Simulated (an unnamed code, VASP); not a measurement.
**Cross-check of AlSi2 between VASP and the unnamed code**

Wanted: the spread between two codes on one cell, functional and k mesh. The cell is invented: As first built, before any earlier steps moved the atoms (in the runner's words): it takes the YSi2 structure with some of its atoms replaced by other elements, volume scaled by an estimate. It may not be a known or stable phase. The cell is taken from a series of VASP runs on this material, whose earlier steps may have relaxed, scaled or displaced it; both programs get it as it stands. Other levels of theory on this material are compared in a session of their own.

Calculated with the unnamed code; plane waves, with VASP 6.6.1 beside it; band structure at PBE and band structure at PBEsol.

### Step 1. Set-up

Symmetry: P6/mmm, No. 191, hexagonal system. The conventional cell has a = 4.362 Å, b = 4.362 Å, c = 2.772 Å, α = 90.00°, β = 90.00°, γ = 120.00°. Nearest to Si lie 5 Si at 2.52 to 2.77 Å and 6 Al at 2.87 Å. Nearest to Al lie 2 Al at 2.77 Å and 12 Si at 2.87 Å. As first built, before any earlier steps moved the atoms (in the runner's words): sites of the YSi2 structure (space group 191) filled with other elements, volume scaled by an estimate. Farther neighbours are not listed.

### Step 2. The unnamed code: band structure, PBE

The unnamed code runs on its default PAW (the set named soft_2) files.

A single point gives forces, pressure and levels at one fixed geometry, so differences don't come from the geometry; what else differs is listed under the comparison.

Contents of input.yaml:

```yaml
crystal:
  lattice:
    - [4.3619069757, 1.122e-07, 0.0]
    - [-2.1809527996, 3.777521391, 0.0]
    - [0.0, 0.0, 2.7716066753]
  atoms:
    - { symbol: Si, position: [0.33333333, 0.66666667, 0.5] }
    - { symbol: Si, position: [0.66666667, 0.33333333, 0.5] }
    - { symbol: Al, position: [0.0, 0.0, 0.0] }
hamiltonian:
  xc: pbe
  pseudopotentials: { kind: paw }
kpoints:
  mp_grid: { grid: [4, 4, 5] }
  band_path:
    path:
      - [0.0, 0.0, 0.0]
      - [0.13333, 0.0, 0.0]
      - [0.3, 0.0, 0.0]
      - [0.46667, 0.0, 0.0]
      - [0.46667, 0.06667, 0.0]
      - [0.41111, 0.17778, 0.0]
      - [0.35556, 0.28889, 0.0]
      - [0.28889, 0.28889, 0.0]
      - [0.17778, 0.17778, 0.0]
      - [0.06667, 0.06667, 0.0]
      - [0.0, 0.0, 0.03333]
      - [0.0, 0.0, 0.2]
      - [0.0, 0.0, 0.36667]
      - [0.0, 0.0, 0.5]
      - [0.16667, 0.0, 0.5]
      - [0.3, 0.0, 0.5]
      - [0.46667, 0.0, 0.5]
      - [0.46667, 0.06667, 0.5]
      - [0.41111, 0.17778, 0.5]
      - [0.35556, 0.28889, 0.5]
      - [0.28889, 0.28889, 0.5]
      - [0.17778, 0.17778, 0.5]
      - [0.06667, 0.06667, 0.5]
      - [0.5, 0.0, 0.46667]
      - [0.5, 0.0, 0.3]
      - [0.5, 0.0, 0.13333]
      - [0.33333, 0.33333, 0.0]
      - [0.33333, 0.33333, 0.16667]
      - [0.33333, 0.33333, 0.33333]
      - [0.33333, 0.33333, 0.5]
    npoints: 1
scf:
  occupations: { method: gaussian, width: 0.02 }
  n_extra_bands: 7
output:
  forces: true
  stress: true
  eigenvalues: true
```

Run with:

```sh
$ dft run input.yaml --threads 2 --pin off --max-ram 4608MiB --backend cpu --events-out ev --progress --plain --runs-dir out
```

Numbers of over 12 decimals in the logs are rounded to 6 here.

The log of the run:

```text
Warning: the atoms were moved onto the symmetric positions of the space group found under crystal.symmetry.tolerance 1.0e-5 (fractional; no operation is sought that the atoms, as they stand in a round, miss by more than twice it, and no atom is moved by as much as it), and the run uses the moved positions. Before a round's move an operation carried an atom to 4.36e-8 Å from where it should land, the largest such dist [...]
scf.n_extra_bands = 7 over 6 filled bands (N_el = 11.0): the run solves 13 bands
Engine: dft, x86_64-unknown-linux-gnu
Pseudopotentials: kind: paw
Pseudopotential: Si, paw, valence charge 4, recommended cutoff 420 eV (normal), Si.paw
Pseudopotential: Al, paw, valence charge 3, recommended cutoff 420 eV (normal), Al.paw
Functional definition: PBE
  parameter kappa = 0.804
  parameter beta = 0.066725
  exchange = pbe_x(kappa = kappa, mu = beta*pi^2/3)
  correlation = pbe_c(beta = beta)
Crystal: 3 atoms, lattice volume = 45.668 Å³
Basis set: ecut = 420 eV, 915 PW (Γ), exchange–correlation on 60×60×40 points (8 copies of the dense FFT grid, shifted against one another)
Bands: 13, of which v1, the nominal top of the filled ones, is band 6 counted from 1 (5 counted from 0)
Symmetry: 24 space group operations
Space group: P6/mmm (ITA 191), of the structure as read, at distance tolerance 3.6e-5 Å
k-points: 12 of 80
Non-local potential: Si, projectors of the file, l = 0: 2, l = 1: 2, l = 2: 2
Non-local potential: Al, projectors of the file, l = 0: 2, l = 1: 2, l = 2: 1
PAW form: soft (Blöchl's): semilocal exchange-correlation on the pseudo side does not see the compensation charge
PAW one-centre angular grid: Si, 110 points (default); XC on 64 Gauss nodes
PAW one-centre angular grid: Al, 110 points (default); XC on 64 Gauss nodes
Initial density: superposition of atomic densities (neutral atoms: chi_scale 0, normalization atom), corrected by the library's trained network
Initial wavefunctions: pseudopotential atomic-orbital guess
Functional: x = pbe(κ = 0.804, μ = 0.219515), c = pbe(β = 0.066725)
SCF iter   1: F=—  HF=-1808.163409 eV  |F-HF|=—  |Δ(HF+E_count)|=         —  Δρ=2.66e-3  dr2=3.54e-3  ethr=1.77e-3  ⟨swp⟩=6.3  Hψ=1117  notcnv=0
preconditioner: auto → none  [insulator: Δε(μ)=0.278 eV  Ē_g=10.599 eV  σ=0.020 eV  W_gap=0.95  n_scr=6 (ndim 8)  ℏωp=18.2 eV  f_vac=0.000  D(μ)=3.74/eV (n_scr^D=44)  ε∞_Penn≈4.0]
SCF iter   2: F=—  HF=-1808.163098 eV  |F-HF|=—  |Δ(HF+E_count)|=   3.11e-4  Δρ=1.16e-3  dr2=4.60e-4  ethr=3.22e-5  ⟨swp⟩=2.6  Hψ=336  notcnv=0  defer=22
SCF iter   3: F=—  HF=-1808.163119 eV  |F-HF|=—  |Δ(HF+E_count)|=   2.11e-5  Δρ=3.91e-4  dr2=5.14e-5  ethr=4.18e-6  ⟨swp⟩=1.3  Hψ=146  notcnv=0  defer=22
SCF iter   4: F=—  HF=-1808.163132 eV  |F-HF|=—  |Δ(HF+E_count)|=   1.27e-5  Δρ=5.38e-5  dr2=6.26e-7  ethr=4.67e-7  ⟨swp⟩=1.9  Hψ=188  notcnv=0  defer=22
iter 5 did not close the SCF: its close was put off for the readings that it lacked (scf_convergence_deferred on its scf_iter line)
SCF iter   5: F=-1808.163133 eV  HF=-1808.163133 eV  |F-HF|=1.30e-8  |Δ(HF+E_count)|=   4.42e-7  Δρ=6.39e-6  dr2=2.35e-8  ethr=5.69e-9  ⟨swp⟩=2.1  Hψ=203  notcnv=0  defer=22
SCF iter   6: F=-1808.163133 eV  HF=-1808.163133 eV  |F-HF|=7.62e-10  |Δ(HF+E_count)|=   7.73e-9  Δρ=1.89e-6  dr2=1.72e-9  ethr=2.13e-10  ⟨swp⟩=5.6  Hψ=702  notcnv=0
SCF 1 converged in 6 iterations: F = -1808.163133 eV  dr2 = 1.72e-9
  greatest PAW one-centre occupation: 0.660 electrons in one spin orbital (limit 2), on the Si atom at site 1 (counted from 0), in its partial waves of l = 0
NSCF: frozen V_eff on 30 k-points
SCF converged after 6 iterations
Free energy (F): -1808.163133 eV
Harris-Foulkes:  -1808.163133 eV  (|F-HF|=7.62e-10)
Internal energy: -1808.162394 eV  (E = F + TS)
E sigma→0 (E₀):  -1808.162763 eV
Entropy (-TS):   -0.000738 eV (-0.246 meV/atom)
Fermi energy:    9.778678 eV
--- Per-component energies (eV) ---
  E_band       = 47.225169
  E_kinetic    = 104.805136
  E_local      = 4.891665  (includes V_loc(G=0)·N_el)
  E_nonlocal   = 61.046599
  E_hartree    = 4.299848
  E_xc         = -151.654436
  E_vxc        = -124.501807  (∫ρ·V_xc dr)
  E_paw        = -1491.773816  (= ΣΔE_a)
  E_vpaw       = -7.616031  (= ΣTr[D̂ρ^β])
  E_aug_tail   = 0.000011  (compensation charges beyond the density's cutoff)
  E_ewald      = -339.777402
  E_smearing   = -0.000738  (= −TS)
  E_closure    = 0.000000  (closes the sum)
  Σ components = -1808.163133   (vs F -1808.163133, Δ=0.00e0)
--- Forces (eV/Å), atoms counted from 1 ---
  atom   1  Si    -0.00000000     0.00000000     0.00000000
  atom   2  Si     0.00000000     0.00000000     0.00000000
  atom   3  Al     0.00000000     0.00000000     0.00000000
  max |Σ_I F_I| component: 4.63e-17 eV/Å
--- Stress (GPa, compression-positive) ---
        4.114647      -0.000000       0.000000
       -0.000000       4.114647       0.000000
        0.000000       0.000000      -8.698579
  P = ⅓ Tr σ = -0.1564 GPa (-1.564 kbar)
--- Band table (eV; the first three rows and the last of 12) ---
  k-point 0: bands = [... 2 lower, 5.5874, 5.5874, 6.8317, 6.8317, 7.8391, 13.5610, 15.5423, 19.9253, ... 3 higher]
  k-point 1: bands = [... 2 lower, 6.2293, 6.2293, 7.5301, 7.5301, 8.1301, 8.6093, 16.2462, 17.8572, ... 3 higher]
  k-point 2: bands = [... 2 lower, 7.8704, 7.8704, 8.2618, 9.5431, 9.5431, 10.5562, 11.7750, 13.4432, ... 3 higher]
  k-point 11: bands = [... 2 lower, 4.1202, 5.0147, 7.0032, 8.4591, 10.6061, 11.0219, 14.6042, 14.8009, ... 3 higher]
```

Run time: 1 s. Hardware: 2 threads of AMD EPYC 7R43, shared host; peak memory 0.29 GiB.

### Step 3. VASP: band structure, PBE

The same cell, functional, mesh and smearing now go to VASP, with its own data sets and cutoff.

Lines of VASP's logs that name or quote its potential files are left out.

Contents of INCAR:

```
SYSTEM = AlSi2
PREC = Accurate
ENCUT = 400
EDIFF = 1E-06
NELM = 100
ISMEAR = 0
SIGMA = 0.02
LREAL = .FALSE.
ALGO = Normal
GGA = PE
LORBIT = 11
LWAVE = .FALSE.
LCHARG = .FALSE.
KPAR = 4
```

Contents of POSCAR:

```
AlSi2
1.0
    4.3619069757      0.0000001122      0.0000000000
   -2.1809527996      3.7775213910      0.0000000000
    0.0000000000      0.0000000000      2.7716066753
Si Al
2 1
Direct
    0.3333333300      0.6666666700      0.5000000000
    0.6666666700      0.3333333300      0.5000000000
    0.0000000000      0.0000000000      0.0000000000
```

Contents of KPOINTS:

```
Automatic mesh
0
Gamma
4 4 5
0 0 0
```

Contents of KPOINTS_OPT:

```
Line mode
16
Line-mode
Reciprocal
  0.00000000   0.00000000   0.00000000 GAMMA
  0.50000000   0.00000000   0.00000000 M

  0.50000000   0.00000000   0.00000000 M
  0.33333333   0.33333333   0.00000000 K

  0.33333333   0.33333333   0.00000000 K
  0.00000000   0.00000000   0.00000000 GAMMA

  0.00000000   0.00000000   0.00000000 GAMMA
  0.00000000   0.00000000   0.50000000 A

  0.00000000   0.00000000   0.50000000 A
  0.50000000   0.00000000   0.50000000 L

  0.50000000   0.00000000   0.50000000 L
  0.33333333   0.33333333   0.50000000 H

  0.33333333   0.33333333   0.50000000 H
  0.00000000   0.00000000   0.50000000 A

  0.50000000   0.00000000   0.50000000 L
  0.50000000   0.00000000   0.00000000 M

  0.33333333   0.33333333   0.00000000 K
  0.33333333   0.33333333   0.50000000 H
```

PAW data sets: Si and Al (PBE family, release 64).

Run with:

```sh
$ mpirun -np 4 vasp_std
```

The log of the run:

```text
[banner, memory and clock lines left out]
running    4 mpi-ranks, on    1 nodes
 distrk:  each k-point on    1 cores,    4 groups
 distr:  one band on    1 cores,    1 groups

 POSCAR found type information on POSCAR SiAl
 POSCAR found :  2 types and       3 ions
 LDA part: xc-table for (Slater+PW92), standard interpolation
 POSCAR, INCAR and KPOINTS ok, starting setup
 FFT: planning ... GRIDC
 FFT: planning ... GRID_SOFT
 FFT: planning ... GRID
 WAVECAR not read
 entering main loop
       N       E                     dE             d eps       ncg     rms          rms(c)
DAV:   1     0.902346929790E+01    0.90235E+01   -0.32724E+03   216   0.724E+02
DAV:   2    -0.128169313059E+02   -0.21840E+02   -0.20791E+02   317   0.978E+01
DAV:   3    -0.137135980872E+02   -0.89667E+00   -0.87967E+00   281   0.185E+01
DAV:   4    -0.137206804392E+02   -0.70824E-02   -0.70785E-02   260   0.185E+00
DAV:   5    -0.137207098853E+02   -0.29446E-04   -0.29445E-04   290   0.107E-01    0.413E+00
DAV:   6    -0.136595063404E+02    0.61204E-01   -0.42898E-02   263   0.115E+00    0.232E+00
DAV:   7    -0.136292886005E+02    0.30218E-01   -0.48484E-02   250   0.131E+00    0.209E-01
DAV:   8    -0.136285798468E+02    0.70875E-03   -0.29753E-03   244   0.357E-01    0.893E-02
DAV:   9    -0.136285325642E+02    0.47283E-04   -0.14411E-04   239   0.883E-02    0.575E-02
DAV:  10    -0.136285341048E+02   -0.15405E-05   -0.63770E-06   275   0.190E-02    0.447E-03
DAV:  11    -0.136285337383E+02    0.36650E-06   -0.12679E-06   147   0.710E-03
   1 F= -.13628534E+02 E0= -.13628167E+02  d E =-.733987E-03
 Start KPOINTS_OPT (optional k-point list driver)
k-point batch [1-12\144]
       N       E                     dE             ncg
DAV:   1     0.677825113941E+03   -0.10802E+03      216
DAV:   2     0.443097175165E+03   -0.23473E+03      296
DAV:   3     0.437711829924E+03   -0.53853E+01      287
DAV:   4     0.437682100972E+03   -0.29729E-01      248
DAV:   5     0.437681915293E+03   -0.18568E-03      261
DAV:   6     0.437681913659E+03   -0.16344E-05      271
DAV:   7     0.437681913634E+03   -0.24969E-07      251
[...]
k-point batch [133-144\144]
       N       E                     dE             ncg
DAV:   1     0.718304775076E+03   -0.33456E+04      216
DAV:   2     0.497507709669E+03   -0.22080E+03      332
DAV:   3     0.491601362326E+03   -0.59063E+01      258
DAV:   4     0.491564257795E+03   -0.37105E-01      247
DAV:   5     0.491564008448E+03   -0.24935E-03      240
DAV:   6     0.491564005132E+03   -0.33155E-05      238
DAV:   7     0.491564005083E+03   -0.48967E-07      227
```

Parts of OUTCAR (step 3):

```text
ion  position               nearest neighbor table
   1  0.333  0.667  0.500-   2 2.52   2 2.52   2 2.52   3 2.87   3 2.87   3 2.87   3 2.87   3 2.87
                             3 2.87
   2  0.667  0.333  0.500-   1 2.52   1 2.52   1 2.52   3 2.87   3 2.87   3 2.87   3 2.87   3 2.87
                             3 2.87
   3  0.000  0.000  0.000-   1 2.87   1 2.87   2 2.87   2 2.87   1 2.87   2 2.87   1 2.87   2 2.87
                             2 2.87   2 2.87   1 2.87   1 2.87

  LATTYP: Found a hexagonal cell.
 ALAT       =     4.3619069757
 C/A-ratio  =     0.6354116882

 Subroutine GETGRP returns: Found 24 space group operations
 (whereof 24 operations were pure point group operations)

The static configuration has the point symmetry D_6h.

 Found     12 irreducible k-points:

   k-points           NKPTS =     12   k-points in BZ     NKDIM =     12   number of bands    NBANDS=      9

   dimension x,y,z NGX =    28 NGY =   28 NGZ =   18
   dimension x,y,z NGXF=    56 NGYF=   56 NGZF=   36

   ENCUT  =  400.0 eV  29.40 Ry    5.42 a.u.   7.11  7.11  4.52*2*pi/ulx,y,z

   NELECT =      11.0000    total number of electrons

 k-points in reciprocal lattice and weights: Automatic mesh
   0.00000000  0.00000000  0.00000000       0.013
   0.25000000 -0.00000000  0.00000000       0.075
   0.50000000 -0.00000000  0.00000000       0.038
   0.25000000  0.25000000  0.00000000       0.075
   0.00000000  0.00000000  0.20000000       0.025
   0.25000000 -0.00000000  0.20000000       0.150
   0.50000000 -0.00000000  0.20000000       0.075
   0.25000000  0.25000000  0.20000000       0.150
   0.00000000  0.00000000  0.40000000       0.025
   0.25000000 -0.00000000  0.40000000       0.150
   0.50000000 -0.00000000  0.40000000       0.075
   0.25000000  0.25000000  0.40000000       0.150

 average (electrostatic) potential at core
       1 -80.6295       2 -80.6295       3 -71.5636

 E-fermi :   9.4470

 k-point     1 :       0.0000    0.0000    0.0000
  band No.  band energies     occupation
    ...
      3       5.2560      2.00000
      4       5.2560      2.00000
      5       6.4982      2.00000
      6       6.4982      2.00000
      7       7.5084      2.00000
      8      13.2292      0.00000
      9      15.2208      0.00000

 k-point     2 :       0.2500   -0.0000    0.0000
  band No.  band energies     occupation
    ...
      2       1.4650      2.00000
      3       3.9886      2.00000
      4       4.4672      2.00000
      5       8.8853      2.00000
      6       8.9563      2.00000
      7      11.7123      0.00000
      8      13.7431      0.00000
      9      15.5870      0.00000

 k-point     3 :       0.5000   -0.0000    0.0000
  band No.  band energies     occupation
      1      -2.0200      2.00000
      2      -1.1720      2.00000
      3       3.4131      2.00000
      4       3.7917      2.00000
      5      12.7928      0.00000
      6      12.8855      0.00000
      7      13.0494      0.00000
      8      13.2676      0.00000
      9      14.8620      0.00000

  Total        1.1543466      1.1543461     -2.5072138      0.0000002      0.0000000     -0.0000000
  in kB       40.4978397     40.4978224    -87.9603628      0.0000084      0.0000000     -0.0000000
  external PRESSURE =      -2.3215669 kB  Pullay stress =       0.0000000 kB

  energy-cutoff  :      400.00
  volume of cell :       45.67
      direct lattice vectors                 reciprocal lattice vectors
     4.361906976  0.000000112  0.000000000     0.229257522  0.132361880  0.000000000
    -2.180952800  3.777521391  0.000000000    -0.000000007  0.264723844  0.000000000
     0.000000000  0.000000000  2.771606675     0.000000000  0.000000000  0.360801556

 POSITION                                       TOTAL-FORCE (eV/Angst)
 -----------------------------------------------------------------------------------
      0.00000      2.51835      1.38580        -0.000000     -0.000000      0.000000
      2.18095      1.25917      1.38580         0.000000      0.000000     -0.000000
      0.00000      0.00000      0.00000        -0.000000     -0.000000      0.000000
 -----------------------------------------------------------------------------------
    total drift:                               -0.000000     -0.000000      0.000000

  FREE ENERGIE OF THE ION-ELECTRON SYSTEM (eV)
  ---------------------------------------------------
  free  energy   TOTEN  =       -13.6285337383 eV

  energy  without entropy=      -13.6277997516  energy(sigma->0) =      -13.62816674

 total charge
# of ion       s       p       d       tot
------------------------------------------
    1        0.806   0.764   0.000   1.570
    2        0.806   0.764   0.000   1.570
    3        0.464   0.283   0.000   0.747
--------------------------------------------------
tot          2.076   1.812   0.000   3.888

[... 3 further parts left out ...]
```

The run ends at a pressure of -0.23 GPa.

### Step 4. Differences

Known differences besides the potentials themselves: the cutoff is 420 eV in the unnamed code and 400 eV in VASP; VASP leaves aspherical gradient terms in its spheres out (LASPH is not set), the unnamed code keeps them. Total energies have different zeros and are not compared.

The two programs side by side:

| quantity | unnamed code | VASP | difference |
| --- | --- | --- | --- |
| pressure (GPa) | -0.16 | -0.23 | +0.08 |

Levels from 3 eV below to 2 eV above the Fermi level differ by 1 meV r.m.s. and 7 meV at most; each VASP level is matched to the nearest of the unnamed code, which flatters the figure a little. The unnamed code's pressure holds a Pulay correction of 0.04 GPa; VASP's holds none.

(Part 1 of 2 ends here.)

[Lines on the potential files, build, host, timing and source positions are cut from VASP's logs without a mark.]

[Logs are printed without paths, hosts, clocks, repeated set-up lines and the standing remarks that a program may print on its own settings, such as how far it seeks lower states.]

[Hosts, paths, dates, database ids (printed as entryN), source tags and the programs' standing remarks are cut or masked in the printed files.]
